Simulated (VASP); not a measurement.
Input:

```
CELL_PARAMETERS angstrom
      0.00000     2.27752     2.27752
      2.27752     0.00000     2.27752
      9.11030     9.11030    -0.00021
ATOMIC_POSITIONS crystal
  Zr 0.00618 0.00618 0.99537
  Zr 0.99382 0.99382 0.25463
  C  0.50000 0.50000 0.12500
  C  0.48556 0.48556 0.38583
  C  0.50000 0.50000 0.62500
  C  0.51444 0.51444 0.86417
  Nb 0.99167 0.99167 0.50625
  Nb 0.00833 0.00833 0.74375
```

Level of theory: PBEsol GGA, VASP's PBE PAW potentials (set 64) (plane waves; VASP). Numerical set-up: 520 eV cut-off, 13×13×4 Γ-centred mesh, tetrahedra with Blöchl corrections, 39 bands for 66 electrons, potentials Zr_sv C Nb_sv.

### Question
Tabulate the total density of states (states/eV per cell) against energy (eV; zero at the valence-band maximum or, without a gap, the Fermi level).

### Answer

```
E (eV) | DOS (states/eV)
    -9.97 | ## 0.72
    -9.76 | ########### 4.01
    -9.66 | ######### 3.34
    -9.46 | ########## 3.45
    -9.25 | ##### 1.67
    -9.15 | ### 1.12
    -8.95 |  0.11
    -8.74 |  0.00
    -8.64 |  0.00
    -8.44 |  0.00
    -8.23 |  0.00
    -8.13 |  0.00
    -7.92 |  0.00
    -7.72 |  0.00
    -7.62 |  0.00
    -7.42 |  0.00
    -7.21 |  0.00
    -7.11 |  0.00
    -6.90 |  0.03
    -6.70 | # 0.53
    -6.60 | ## 0.85
    -6.39 | ### 1.14
    -6.29 | ### 1.23
    -6.09 | ##### 1.66
    -5.88 | ####### 2.42
    -5.78 | ####### 2.52
    -5.58 | ###### 2.30
    -5.37 | ####### 2.48
    -5.27 | ############### 5.35
    -5.07 | ######## 3.02
    -4.86 | ####### 2.45
    -4.76 | ################ 5.70
    -4.56 | ################### 6.99
    -4.35 | ############## 5.16
    -4.25 | ##################### 7.69
    -4.04 | ########## 3.77
    -3.84 | ############# 4.82
    -3.74 | ################## 6.43
    -3.54 | ########################### 9.77
    -3.33 | ###################### 8.08
    -3.23 | ######################## 8.87
    -3.02 | ############################## 10.9
    -2.82 | ################## 6.38
    -2.72 | ############## 5.01
    -2.51 | ############## 5.19
    -2.31 | ########## 3.78
    -2.21 | ######### 3.18
    -2.00 | ###### 2.21
    -1.80 | ##### 1.99
    -1.70 | ###### 2.06
    -1.49 | ###### 1.99
    -1.29 | #### 1.36
    -1.19 | ### 1.07
    -0.98 | #### 1.32
    -0.78 | ##### 1.96
    -0.68 | ####### 2.55
    -0.47 | ###### 2.10
    -0.27 | #### 1.61
    -0.17 | ##### 1.73
     0.04 | ######### 3.09
     0.14 | ######## 3.06
     0.34 | ####### 2.53
     0.55 | ####### 2.58
     0.65 | ####### 2.53
     0.85 | ######### 3.17
     1.06 | ######## 2.89
     1.16 | ######## 2.87
     1.37 | ######### 3.27
     1.57 | ############## 5.12
     1.67 | ############# 4.62
     1.88 | ############## 5.16
     2.08 | ############ 4.17
     2.18 | ########## 3.76
     2.39 | ############## 5.19
     2.59 | ############## 5.09
     2.69 | ############## 5.07
     2.90 | ##### 1.80
     3.10 | ########### 4.10
     3.20 | ###### 2.22
     3.41 |  0.06
```
The fall to zero at the top of the table is no band edge: only 39 bands were computed, and the higher empty bands that are left out would add states in the upper part of the range.

Within 2 eV below the Fermi level the largest weight inside VASP's projection spheres is C p, then Nb d.

The structure was generated: Nb2Zr2C4 was put into an ordered model structure (R-3m), which need not be its known phase. It was relaxed first.
